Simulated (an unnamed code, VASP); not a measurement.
# NiI2 (2H NiI2 monolayer) in two plane-wave programs

Wanted: the spread between two codes on one cell, functional and k mesh. The structure shown is the start of the unnamed-code relaxation below; VASP solves that cell, so the two are compared at the walk's first step.

Program: the unnamed code. Level of theory: plane waves, with VASP 6.6.1 beside it; PBE. Results are calculated unless marked as measured.

### 1. The structure

The cell holds 3 atoms: 1 Ni and 2 I. Its edges and angles: a = 3.841 Å, b = 3.841 Å, c = 16.410 Å, α = 90.0°, β = 90.0°, γ = 120.0°. As first built, before any earlier steps moved the atoms or strained the cell (in the runner's words): own sheet built from covalent radii; start for a relaxation. Vacuum lies along c.

Coordinates:

```cif
data_structure
_symmetry_space_group_name_H-M 'P 1'
_symmetry_Int_Tables_number 1
_cell_length_a 3.8410
_cell_length_b 3.8410
_cell_length_c 16.4100
_cell_angle_alpha 90.000
_cell_angle_beta 90.000
_cell_angle_gamma 120.000
_cell_volume 209.67
loop_
_atom_site_label
_atom_site_type_symbol
_atom_site_fract_x
_atom_site_fract_y
_atom_site_fract_z
_atom_site_occupancy
Ni1 Ni 0.00000 0.00000 0.50000 1
I2 I 0.33333 0.66667 0.60365 1
I3 I 0.33333 0.66667 0.39635 1
```

### 2. The unnamed code: relaxation, PBE

The unnamed code runs on its default PAW (the set named soft_2) files.

The two programs are compared at the cell with which this relaxation starts, whose forces are those of its first step.

The input, input.yaml:

```yaml
crystal:
  lattice:
    - [3.841022342, 0.0, 0.0]
    - [-1.920511171, 3.3264229246, 0.0]
    - [0.0, 0.0, 16.41]
  atoms:
    - { symbol: Ni, position: [0.0, 0.0, 0.5], spin: 2.0 }
    - { symbol: I, position: [0.3333333333, 0.6666666667, 0.6036468518] }
    - { symbol: I, position: [0.3333333333, 0.6666666667, 0.3963531482] }
magnetization:
  spin_polarized: true
kpoints:
  mp_grid: { grid: [7, 7, 1] }
scf:
  occupations: { method: fermi_dirac, width: 0.05 }
  max_iter: 100
hamiltonian:
  xc: pbe
relax:
  adjacent_minimum: "off"
  f_tol: 0.01
  max_steps: 60
  cell: { fix: [c, alpha, beta] }
```

Command:

```
dft run input.yaml --threads 4 --pin off --max-ram 10240MiB --backend cpu --events-out ev --progress --plain --runs-dir out
```

Numbers of over 12 decimals in the logs are rounded to 6 here.

Log:

```text
Engine: dft, aarch64-unknown-linux-gnu
Pseudopotentials: kind: paw
Pseudopotential: Ni, paw, valence charge 18, recommended cutoff 420 eV (normal), Ni.paw
Pseudopotential: I, paw, valence charge 17, recommended cutoff 420 eV (normal), I.paw
Functional definition: PBE
  parameter kappa = 0.804
  parameter beta = 0.066725
  exchange = pbe_x(kappa = kappa, mu = beta*pi^2/3)
  correlation = pbe_c(beta = beta)
Crystal: 3 atoms, lattice volume = 209.668 Å³
Basis set: ecut = 420 eV, 4099 PW (Γ), exchange–correlation on 54×54×240 points (8 copies of the dense FFT grid, shifted against one another)
Bands: 33, of which v1, the nominal top of the filled ones, is band 26 counted from 1 (25 counted from 0)
Symmetry: 12 space group operations
Space group: P-6m2 (ITA 187), of the structure as read, at distance tolerance 5.9e-5 Å
Magnetic group: BNS 187.209 (UNI 1439), of the structure as read, at distance tolerance 5.9e-5 Å
k-points: 8 of 49 (time reversal used)
Non-local potential: Ni, projectors of the file, l = 0: 3, l = 1: 2, l = 2: 3, l = 3: 1
Non-local potential: I, projectors of the file, l = 0: 2, l = 1: 2, l = 2: 2, l = 3: 2
PAW form: soft (Blöchl's): semilocal exchange-correlation on the pseudo side does not see the compensation charge
PAW one-centre angular grid: Ni, 590 points (default); XC on 64 Gauss nodes
PAW one-centre angular grid: I, 590 points (default); XC on 64 Gauss nodes
Initial density: superposition of atomic densities (neutral atoms: chi_scale 0, normalization atom)
Starting moments: Σ|m| = 2 μB on 1 of 3 sites
Initial wavefunctions: pseudopotential atomic-orbital guess
Functional: x = pbe(κ = 0.804, μ = 0.219515), c = pbe(β = 0.066725)
iter 1 solved again at ethr=1.75e-3 eV; its pass at ethr=3.10e-3 eV (dr2=9.08e-1 eV) is discarded
SCF iter   1: F=—  HF=-20863.474861 eV  |F-HF|=—  |Δ(HF+E_count)|=         —  Δρ=2.99e-2 (↑6.57e-3 ↓2.99e-2)  dr2=9.50e-1  dr2_m=5.03e-1  M=2.000 μB ∫|m|=2.032 μB  β_m=0.30  ethr=1.75e-3  ⟨swp⟩=1.2  Hψ=3467  notcnv=0
Mixer restart at iter 1: flushing history
preconditioner: auto → LDOS  [metal: Δε(μ)=0.060 eV  Ē_g=9.046 eV  σ=0.050 eV  W_gap=0.29  n_scr=40 (ndim 8)  ℏωp=12.6 eV  f_vac=0.581  D(μ)=4.41/eV (n_scr^D=28)]
spin=Collinear: LDOS preconditioning applied to the charge; magnetization (m = ρ↑ − ρ↓) channel mixes plain (no charge-response kernel on spin).
SCF iter   2: F=—  HF=-20864.088795 eV  |F-HF|=—  |Δ(HF+E_count)|=   6.14e-1  Δρ=2.11e-2 (↑5.74e-3 ↓2.11e-2)  dr2=3.38e-1  dr2_m=3.00e-1  M=2.000 μB ∫|m|=2.042 μB  β_m=0.65  ethr=1.75e-3  ⟨swp⟩=2.9  Hψ=857  notcnv=0  defer=3
SCF iter   3: F=—  HF=-20865.060693 eV  |F-HF|=—  |Δ(HF+E_count)|=   9.72e-1  Δρ=8.09e-3 (↑2.63e-3 ↓8.09e-3)  dr2=4.80e-2  dr2_m=5.29e-2  M=1.998 μB ∫|m|=2.072 μB  β_m=0.78  ethr=6.50e-4  ⟨swp⟩=3.6  Hψ=970  notcnv=0  defer=23
SCF iter   4: F=—  HF=-20865.122332 eV  |F-HF|=—  |Δ(HF+E_count)|=         —  Δρ=2.30e-3 (↑1.69e-3 ↓2.30e-3)  dr2=1.05e-2  dr2_m=5.81e-3  M=1.996 μB ∫|m|=2.084 μB  β_m=0.78  ethr=9.23e-5  ⟨swp⟩=2.6  Hψ=1284  notcnv=0  defer=22
SCF iter   5: F=—  HF=-20865.125801 eV  |F-HF|=—  |Δ(HF+E_count)|=   3.47e-3  Δρ=2.03e-3 (↑7.03e-4 ↓2.03e-3)  dr2=1.12e-2  dr2_m=1.29e-3  M=1.995 μB ∫|m|=2.082 μB  β_m=0.73  ethr=2.02e-5  ⟨swp⟩=2.9  Hψ=1091  notcnv=0  defer=22
SCF iter   6: F=—  HF=-20865.123074 eV  |F-HF|=—  |Δ(HF+E_count)|=   2.73e-3  Δρ=5.68e-4 (↑5.68e-4 ↓5.13e-4)  dr2=1.47e-3  dr2_m=3.17e-4  M=1.996 μB ∫|m|=2.083 μB  β_m=0.75  ethr=2.02e-5  ⟨swp⟩=2.8  Hψ=1161  notcnv=0  defer=22
SCF iter   7: F=—  HF=-20865.122858 eV  |F-HF|=—  |Δ(HF+E_count)|=   2.16e-4  Δρ=1.40e-4 (↑1.40e-4 ↓9.94e-5)  dr2=2.46e-5  dr2_m=1.93e-5  M=1.996 μB ∫|m|=2.083 μB  β_m=0.72  ethr=2.82e-6  ⟨swp⟩=2.0  Hψ=868  notcnv=0  defer=22
SCF iter   8: F=—  HF=-20865.122853 eV  |F-HF|=—  |Δ(HF+E_count)|=   4.47e-6  Δρ=3.02e-5 (↑2.81e-5 ↓3.02e-5)  dr2=6.16e-6  dr2_m=2.59e-8  M=1.996 μB ∫|m|=2.083 μB  β_m=0.63  ethr=4.74e-8  ⟨swp⟩=3.2  Hψ=1140  notcnv=0  defer=22
[...]
SCF 1 converged in 12 iterations: F = -20865.122853 eV  dr2 = 9.62e-10
  greatest PAW one-centre occupation: 1.002 electrons in one spin orbital (limit 2), on the Ni atom at site 0 (counted from 0), in its partial waves of l = 1
relax step   1: F+E_penalty+E_count = -20865.12285301 eV  Δ(F+E_penalty+E_count) = +0.000e0 eV  max|allowed force component| = 6.645e-3 eV/Å  Δτ_max = 0.0000 Å  P = -0.005 GPa  Ω = 209.668 Å³  fix = [c, alpha, beta]  reactions: c -0.017 GPa  (12 SCF iters, dr2 threshold 1.00e-7 eV, accepted)
Initial density: handed on by an earlier stage of this run
Starting moments: Σ|m| = 2 μB on 1 of 3 sites; this step starts from the density that it was given
Initial wavefunctions: pseudopotential atomic-orbital guess (no wavefunctions were taken with the density)
[...]
eigensolver tolerance schedule: the retry pair's looser diagonalisation over-reported the residual by 24517.57 of it (diagonalisation noise at an unbounded share of the residual, at the tolerance the schedule requests for it); recorded, not acted on — ethr = c·dr2/N_el stays at c = 1.0e-1
preconditioner: auto → Resta (q_TF=auto, 2.163 Å⁻¹)  ε∞=3.0  [insulator: Δε(μ)=0.118 eV  Ē_g=8.944 eV  σ=0.050 eV  W_gap=0.53  n_scr=40 (ndim 8)  ℏωp=12.6 eV  f_vac=0.584  D(μ)=1.92/eV (n_scr^D=6)  ε∞_Penn≈3.0  vacuum switching on, ρ_ref=5.8e-3 e/Å³]
spin=Collinear: Resta preconditioning applied to the charge; magnetization (m = ρ↑ − ρ↓) channel mixes plain (no charge-response kernel on spin).
SCF iter   2: F=—  HF=-20865.122853 eV  |F-HF|=—  |Δ(HF+E_count)|=   1.98e-5  Δρ=3.43e-6 (↑3.43e-6 ↓3.16e-6)  dr2=6.64e-8  dr2_m=1.97e-10  M=1.995 μB ∫|m|=2.083 μB  β_m=0.32  ethr=1.50e-10  ⟨swp⟩=3.9  Hψ=1280  notcnv=0
SCF iter   3: F=—  HF=-20865.122853 eV  |F-HF|=—  |Δ(HF+E_count)|=   1.70e-8  Δρ=1.32e-6 (↑1.32e-6 ↓1.28e-6)  dr2=1.67e-8  dr2_m=1.45e-10  M=1.995 μB ∫|m|=2.083 μB  β_m=0.29  ethr=1.28e-10  ⟨swp⟩=2.0  Hψ=630  notcnv=0
SCF iter   4: F=—  HF=-20865.122853 eV  |F-HF|=—  |Δ(HF+E_count)|=   1.32e-9  Δρ=1.02e-6 (↑1.02e-6 ↓9.97e-7)  dr2=8.93e-9  dr2_m=4.71e-11  M=1.995 μB ∫|m|=2.083 μB  β_m=0.29  ethr=3.21e-11  ⟨swp⟩=1.0  Hψ=528  notcnv=0
SCF iter   5: F=—  HF=-20865.122853 eV  |F-HF|=—  |Δ(HF+E_count)|=   1.41e-9  Δρ=5.69e-7 (↑5.36e-7 ↓5.69e-7)  dr2=2.20e-9  dr2_m=5.21e-12  M=1.995 μB ∫|m|=2.083 μB  β_m=0.42  ethr=1.72e-11  ⟨swp⟩=2.0  Hψ=570  notcnv=0
SCF iter   6: F=—  HF=-20865.122853 eV  |F-HF|=—  |Δ(HF+E_count)|=  2.33e-10  Δρ=4.33e-7 (↑3.93e-7 ↓4.33e-7)  dr2=1.18e-9  dr2_m=3.29e-12  M=1.995 μB ∫|m|=2.083 μB  β_m=0.71  ethr=4.23e-12  ⟨swp⟩=1.1  Hψ=530  notcnv=0
SCF iter   7: F=—  HF=-20865.122853 eV  |F-HF|=—  |Δ(HF+E_count)|=  2.18e-11  Δρ=3.16e-7 (↑2.75e-7 ↓3.16e-7)  dr2=5.47e-10  dr2_m=2.45e-12  M=1.995 μB ∫|m|=2.083 μB  β_m=0.76  ethr=2.26e-12  ⟨swp⟩=1.0  Hψ=528  notcnv=0
SCF iter   8: F=—  HF=-20865.122853 eV  |F-HF|=—  |Δ(HF+E_count)|=  1.82e-11  Δρ=2.66e-7 (↑2.66e-7 ↓2.45e-7)  dr2=3.73e-10  dr2_m=3.88e-12  M=1.995 μB ∫|m|=2.083 μB  β_m=0.73  ethr=1.05e-12  ⟨swp⟩=2.0  Hψ=951  notcnv=0
SCF iter   9: F=—  HF=-20865.122853 eV  |F-HF|=—  |Δ(HF+E_count)|=  3.27e-11  Δρ=2.22e-7 (↑2.22e-7 ↓2.19e-7)  dr2=2.94e-10  dr2_m=1.47e-12  M=1.995 μB ∫|m|=2.083 μB  β_m=0.86  ethr=1.00e-12  ⟨swp⟩=1.0  Hψ=528  notcnv=0
SCF iter  10: F=—  HF=-20865.122853 eV  |F-HF|=—  |Δ(HF+E_count)|=  4.37e-11  Δρ=4.92e-8 (↑4.68e-8 ↓4.92e-8)  dr2=1.35e-11  dr2_m=3.08e-14  M=1.995 μB ∫|m|=2.083 μB  β_m=0.79  ethr=1.00e-12  ⟨swp⟩=2.0  Hψ=622  notcnv=0
SCF iter  11: F=-20865.122853 eV  HF=-20865.122853 eV  |F-HF|=1.46e-11  |Δ(HF+E_count)|=  2.18e-11  Δρ=8.30e-9 (↑3.50e-9 ↓8.30e-9)  dr2=1.53e-13  dr2_m=1.87e-14  M=1.995 μB ∫|m|=2.083 μB  ethr=1.00e-12  ⟨swp⟩=5.0  Hψ=2250  notcnv=0
SCF 2 converged in 11 iterations: F = -20865.122853 eV  dr2 = 1.53e-13
relax step   2: F+E_penalty+E_count = -20865.12285301 eV  Δ(F+E_penalty+E_count) = -6.366e-10 eV  max|allowed force component| = 6.650e-3 eV/Å  Δτ_max = 0.0000 Å  P = -0.005 GPa  Ω = 209.668 Å³  fix = [c, alpha, beta]  reactions: c -0.017 GPa  stress off target by 1.88e-3 GPa on what of the cell is left free  SCF on the basis re-selected at this cell (its energy is not comparable with the rows above)  (11 SCF iters)
basis re-selected at this cell: Δ(F+E_penalty+E_count) = -6.366e-10 eV, ΔP = -0.000 GPa vs the last step (what re-selecting the basis moved, of the pressure what is left beyond the Pulay correction that the steps carried, after the strain that the cell walked since its last selection, with what the two solves' SCF thresholds leave and, on support functions, any second-order correction that the steps lacked; it is no  [...]
SCF converged after 11 iterations
Magnetization: 1.9955 μB (26.9977 up, 25.0023 down)
Absolute magnetization: 2.0840 μB (∫|ρ↑−ρ↓|, with the PAW one-centre terms)
Spin contamination: 0.0049 ħ² per cell (⟨S²⟩ above its minimum at these occupations)
Per-site moments (μB) at R_I (Å): [(1.197949, 1.152839), (0.270246, 1.152839), (0.270246, 1.152839)]
Free energy (F): -20865.122853 eV
Harris-Foulkes:  -20865.122853 eV  (|F-HF|=1.46e-11)
Internal energy: -20865.105828 eV  (E = F + TS)
E sigma→0 (E₀):  -20865.114340 eV
Entropy (-TS):   -0.017025 eV (-5.675 meV/atom)
Fermi energy:    0.517212 eV
--- Per-component energies (eV) ---
  E_band       = -1559.606501
  E_kinetic    = 657.222733
  E_local      = -33196.380701  (includes V_loc(G=0)·N_el)
  E_nonlocal   = 463.979791
  E_hartree    = 16124.221555
  E_xc         = -337.576027
  E_vxc        = -361.985844  (∫ρ·V_xc dr)
  E_paw        = -11269.355367  (= ΣΔE_a)
  E_vpaw       = -1370.886088  (= ΣTr[D̂ρ^β])
  E_aug_tail   = 0.000528  (compensation charges beyond the density's cutoff)
  E_ewald      = 6692.781660
  E_smearing   = -0.017025  (= −TS)
  E_closure    = -0.000000  (closes the sum)
  Σ components = -20865.122853   (vs F -20865.122853, Δ=0.00e0)
--- Forces (eV/Å), atoms counted from 1 ---
  atom   1  Ni     0.00000000     0.00000000     0.00000000
  atom   2  I      0.00000000     0.00000000    -0.00664975
  atom   3  I      0.00000000     0.00000000     0.00664975
  max |Σ_I F_I| component: 4.63e-17 eV/Å
--- Stress (GPa, compression-positive) ---
        0.001879       0.000000       0.000000
        0.000000       0.001879       0.000000
        0.000000       0.000000      -0.017448
  P = ⅓ Tr σ = -0.0046 GPa (-0.046 kbar)
--- Relaxed structure (1 steps of the walk, 1 accepted, 1 SCFs on fresh bases) ---
  F+E_penalty+E_count = -20865.12285301 eV   max|allowed force component| = 6.650e-3 eV/Å   (the final SCF, on the basis selected at the relaxed cell)
  cell:  # Å, volume = 209.6684 Å³
    - [3.841022, 0.0, 0.0]
    - [-1.920511, 3.326423, 0.0]
    - [0.0, 0.0, 16.41]
  atoms:
    - { symbol: Ni, position: [0.0, -2.8783559898885975e-17, 0.5] }
    - { symbol: I, position: [0.333333, 0.666667, 0.6036468518] }
    - { symbol: I, position: [0.333333, 0.666667, 0.3963531482] }
```

The job ended after 13 s (4 threads of Arm Neoverse N1, shared host; peak memory 0.56 GiB).

(Part 1 of 2 ends here.)

[Lines on the potential files, build, host, timing and source positions are cut from VASP's logs without a mark.]

[Logs are printed without paths, hosts, clocks, repeated set-up lines and the standing remarks that a program may print on its own settings, such as how far it seeks lower states.]

[Hosts, paths, dates, database ids (printed as entryN), source tags and the programs' standing remarks are cut or masked in the printed files.]

[VASP runs that did not converge can be left out without a line of their own.]
